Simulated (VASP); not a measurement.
Level of theory: r2SCAN meta-GGA, VASP's PBE PAW potentials (set 64) (plane waves; VASP).

Gaps are without spin-orbit coupling.

Q: Order these relaxed crystals by band gap, smallest first: Mg4Te3S, Pmm2 (25); C, C2/m (12); KMgF3, Pm-3m (221); CeO2, Fm-3m (225).

A: C, C2/m (12) (stacked graphite layers, a semimetal with no gap; the k-points sampled miss the band touching and leave a false 0.20 eV), CeO2, Fm-3m (225) (2.17 eV), Mg4Te3S, Pmm2 (25) (2.37 eV), KMgF3, Pm-3m (221) (8.32 eV)
